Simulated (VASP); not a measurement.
```xyz
2
Lattice="4.2224 0.0000 0.0000 0.0000 4.1886 0.0000 0.0000 0.0000 4.3025" Properties=species:S:1:pos:R:3 pbc="T T T"
Cs     0.0000     0.0000     0.0000
Br     2.1642     2.0943     2.1512
```

All values below come from PBE GGA, VASP's PBE PAW potentials (set 64) (plane waves; VASP). Settings: 400 eV cut-off, 6×6×6 Γ-centred mesh, Gaussian smearing of 0.050 eV, potentials Cs_sv Br.

Unless said otherwise, spin-orbit coupling is left out, though it shifts the bands of the heavy elements here.

**Question.** What does the run give for the energy per atom (σ→0), pressure, largest force, band gap (on the k-mesh) with the smallest direct gap where there is one?

**Answer.** 
| Quantity | Value |
|---|---|
| band gap (on the k-mesh) | 4.59 eV |
| smallest direct gap (on the k-mesh) | 4.59 eV |
| energy per atom (σ→0) | -2.988 eV/atom |
| pressure | 1.74 GPa |
| largest force | 0.057 eV/Å |

The compound is CsBr in the CsCl type structure. The cell was not relaxed at this level, atoms are displaced from their ideal sites.
